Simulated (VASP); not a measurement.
All values below come from PBE GGA, VASP's PBE PAW potentials (set 64) (plane waves; VASP).

A VASP calculation is set up with these files.

INCAR:
```
ENCUT  =  350
SIGMA  =  0.05   # width (eV)
ALGO  =  Normal   # blocked Davidson
LASPH  =  T   # aspherical one-centre terms
NELM  =  100
LCHARG  =  T
GGA  =  PE
LMAXMIX  =  6   # l cut-off of mixed one-centre charges
LREAL  =  F
PREC  =  Accurate
SYSTEM  =  HgS
EDIFF  =  1E-6   # SCF stop (eV)
ISMEAR  =  0   # Gaussian
LWAVE  =  F
```

**KPOINTS**
```
Automatic
0
G
7 7 7
```

**POSCAR**
```
HgS
1
    0.0000000000     2.9944608665     2.9944608665
    2.9944608665     0.0000000000     2.9944608665
    2.9944608665     2.9944608665     0.0000000000
Hg S
1 1
Direct
  0.0000000000   0.0000000000   0.0000000000
  0.2500000000   0.2500000000   0.2500000000
```

POTCAR, in this order: Hg S (PBE.64 set). Program: vasp_std.

What VASP printed:

File OSZICAR:
```
       N       E                     dE             d eps       ncg     rms          rms(c)
DAV:   1     0.857933550761E+02    0.85793E+02   -0.70900E+03   544   0.896E+02
DAV:   2    -0.163255475755E+01   -0.87426E+02   -0.83265E+02   610   0.249E+02
DAV:   3    -0.497576067689E+01   -0.33432E+01   -0.33323E+01   610   0.494E+01
DAV:   4    -0.500066380184E+01   -0.24903E-01   -0.24899E-01   610   0.439E+00
DAV:   5    -0.500103854293E+01   -0.37474E-03   -0.37474E-03   610   0.526E-01    0.940E+00
DAV:   6    -0.455873706072E+01    0.44230E+00   -0.94299E-01   770   0.149E+01    0.728E+00
DAV:   7    -0.455295352285E+01    0.57835E-02   -0.17349E-01   545   0.339E+00    0.348E+00
DAV:   8    -0.455105807812E+01    0.18954E-02   -0.19162E-02   570   0.202E+00    0.278E-01
DAV:   9    -0.455066622198E+01    0.39186E-03   -0.30301E-03   605   0.913E-01    0.938E-02
DAV:  10    -0.455070008273E+01   -0.33861E-04   -0.27479E-04   545   0.202E-01    0.738E-02
DAV:  11    -0.455070497473E+01   -0.48920E-05   -0.21033E-05   600   0.371E-02    0.767E-02
DAV:  12    -0.455070568681E+01   -0.71207E-06   -0.17032E-06   397   0.900E-03
   1 F= -.45507057E+01 E0= -.45505933E+01  d E =-.224874E-03
```

File OUTCAR:
```
------------------------ aborting loop because EDIFF is reached ----------------------------------------
  FORCE on cell =-STRESS in cart. coord.  units (eV):
  Direction    XX          YY          ZZ          XY          YZ          ZX
  --------------------------------------------------------------------------------------
  Total        0.0298441      0.0298441      0.0298441      0.0000000      0.0000000      0.0000000
  in kB        0.8903956      0.8903956      0.8903956      0.0000000      0.0000000      0.0000000
  external PRESSURE =       0.8903956 kB  Pullay stress =       0.0000000 kB
  volume of cell :       53.70
      direct lattice vectors                 reciprocal lattice vectors
     0.000000000  2.994460866  2.994460866    -0.166974966  0.166974966  0.166974966
     2.994460866  0.000000000  2.994460866     0.166974966 -0.166974966  0.166974966
     2.994460866  2.994460866  0.000000000     0.166974966  0.166974966 -0.166974966
  FREE ENERGIE OF THE ION-ELECTRON SYSTEM (eV)
  ---------------------------------------------------
  free  energy   TOTEN  =        -4.5507056868 eV

  energy  without entropy=       -4.5504808132  energy(sigma->0) =       -4.55059325
```
(Selected blocks of OUTCAR.)

### OUTCAR
```
 val. band max:        1.4450907192   @ k =   0.0000   0.0000   0.0000

 cond. band min:       2.2969133375   @ k =   0.1429   0.0000   0.0000


 Fermi energy:         1.4603192288

 k-point     1 :       0.0000    0.0000    0.0000
  band No.  band energies     occupation
      1     -11.3321      2.00000
      2      -5.2407      2.00000
      3      -5.2407      2.00000
      4      -5.2407      2.00000
      5      -4.4658      2.00000
      6      -4.4658      2.00000
      7       0.9047      2.00000
      8       1.4451      1.33334
      9       1.4451      1.33333
     10       1.4451      1.33333
     11       7.5679      0.00000
     12       7.5679      0.00000
     13       7.5679      0.00000

 k-point     2 :       0.1429    0.0000    0.0000
  band No.  band energies     occupation
      1     -11.2479      2.00000
      2      -5.1995      2.00000
      3      -5.1995      2.00000
      4      -5.1990      2.00000
      5      -4.4675      2.00000
      6      -4.4675      2.00000
      7      -0.2280      2.00000
      8       1.2755      2.00000
      9       1.2755      2.00000
     10       2.2969      0.00000
     11       7.1059      0.00000
     12       7.8065      0.00000
     13       7.8065      0.00000

 k-point     3 :       0.2857    0.0000    0.0000
  band No.  band energies     occupation
      1     -11.0532      2.00000
      2      -5.1175      2.00000
      3      -5.1175      2.00000
      4      -4.9772      2.00000
      5      -4.4528      2.00000
      6      -4.4528      2.00000
      7      -1.7628      2.00000
      8       0.9135      2.00000
      9       0.9135      2.00000
     10       2.8852      0.00000
     11       7.2166      0.00000
     12       8.1688      0.00000
     13       8.1688      0.00000

 k-point     4 :       0.4286    0.0000    0.0000
  band No.  band energies     occupation
      1     -10.8916      2.00000
      2      -5.0676      2.00000
      3      -5.0676      2.00000
...
```

Unless said otherwise, spin-orbit coupling is left out, though it shifts the bands of the heavy elements here.

The compound is HgS in the zinc blende structure, metacinnabar; cinnabar is the stable form. It was relaxed first, which changed the volume by +7 %.
